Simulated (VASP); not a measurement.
Computed with RPBE GGA, VASP's PBE PAW potentials (set 64) (plane waves; VASP 6.6.1).

VASP ran on this input.

File POSCAR:
```
MoSe2
1
    1.6752249503    -2.9015751695     0.0000000000
    1.6752249503     2.9015751695    -0.0000000000
   -0.0000000000     0.0000000000    16.9054605829
Mo Se
2 4
Direct
  0.3333330000   0.6666670000   0.2500000000
  0.6666670000   0.3333330000   0.7500000000
  0.3333330000   0.6666670000   0.8489331252
  0.6666670000   0.3333330000   0.3489331252
  0.6666670000   0.3333330000   0.1510668748
  0.3333330000   0.6666670000   0.6510668748
```

### KPOINTS
```
Regular mesh
0
Gamma
  7 7 2
```

INCAR:
```
SYSTEM = MoSe2
PREC = Accurate
ENCUT = 520
EDIFF = 1E-6
NELM = 100
ALGO = Normal
LREAL = .FALSE.
LASPH = .TRUE.
ISMEAR = 0
SIGMA = 0.05
GGA = RP
LMAXMIX = 4
LWAVE = .FALSE.
LCHARG = .FALSE.
IBRION = 2
ISIF = 3
NSW = 60
EDIFFG = -0.02
```

POTCAR, in this order: Mo_sv Se (PBE.64 set). Program: vasp_std.

Without a dispersion term in the relaxation, distances and binding between the weakly bound layers, chains or molecules are unreliable, and so is what depends on them.

Problem. Predict the energy per atom (σ→0).

Solution. 
The energy per atom (σ→0) is -6.260 eV/atom.

File OSZICAR:
```
...
DAV:  10    -0.375631328714E+02    0.66035E-02   -0.37289E-02  1334   0.105E+00    0.161E-01
DAV:  11    -0.375625176235E+02    0.61525E-03   -0.22952E-03  1188   0.277E-01    0.569E-02
DAV:  12    -0.375622078780E+02    0.30975E-03   -0.10836E-03  1199   0.192E-01    0.396E-02
DAV:  13    -0.375621137017E+02    0.94176E-04   -0.22865E-04  1203   0.756E-02    0.117E-02
DAV:  14    -0.375621115721E+02    0.21296E-05   -0.37186E-05  1300   0.322E-02    0.557E-03
DAV:  15    -0.375621105642E+02    0.10079E-05   -0.28571E-06   987   0.835E-03    0.360E-03
DAV:  16    -0.375621106798E+02   -0.11560E-06   -0.66195E-07   842   0.522E-03
   1 F= -.37562111E+02 E0= -.37562111E+02  d E =-.375621E+02
```

The compound is MoSe2 in the 2H layered structure. It was relaxed first, which changed the volume by +36 %. The start is the result of an earlier pass.
